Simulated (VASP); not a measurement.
Data:

```xyz
4
Lattice="1.5648 -2.7102 0.0000 1.5648 2.7102 0.0000 0.0000 0.0000 5.0149" Properties=species:S:1:pos:R:3 pbc="T T T"
Al     1.5648    -0.9034     2.5081
Al     1.5648     0.9034     0.0006
N      1.5648    -0.9034     4.4225
N      1.5648     0.9034     1.9151
```

Method: PBE GGA, VASP's PBE PAW potentials (set 64) (plane waves; VASP). Numerical set-up: 600 eV cut-off, 10×10×6 Γ-centred mesh, Gaussian smearing of 0.050 eV, potentials Al N.

Each row applies one change to this cell, which was relaxed at other settings and keeps the small stress of the first row; at a fixed cut-off the stress holds a Pulay part, so it need not integrate to ΔE exactly. Stress is in GPa, positive when the cell is compressed.

```
change                                                   ΔE (meV/atom)     σxx     σyy     σzz  largest shear component, with its sign (GPa)
-------------------------------------------------------  -------------  ------  ------  ------  --------------------------------------------
none                                                               0.0   -0.20   -0.20   -0.14                                          0.00
uniaxial strain of +3.0 % along x with the ions relaxed           10.7  -10.70   -3.82   -2.86                                          0.00
isotropic strain of +4.0 % with the ions relaxed                  82.6  -18.76  -18.76  -17.28                                          0.00
isotropic strain of -4.0 % with the ions relaxed                 104.9   30.97   30.97   28.28                                          0.00
shear strain γ_yz = +4.0 %                                         6.6   -0.13   -0.16    0.07                                         -4.99
biaxial strain of +0.5 % in the xz plane                           0.8   -2.65   -0.98   -2.55                                          0.00
uniaxial strain of -1.5 % along z                                  3.4    0.77    0.77    6.74                                          0.00
shear strain γ_xz = +0.5 %                                         0.1   -0.20   -0.20   -0.14                                         -0.62
```

Failed runs are left out, and for metals the shear rows, which the mesh's noise covers.

The compound is AlN in the wurtzite structure.
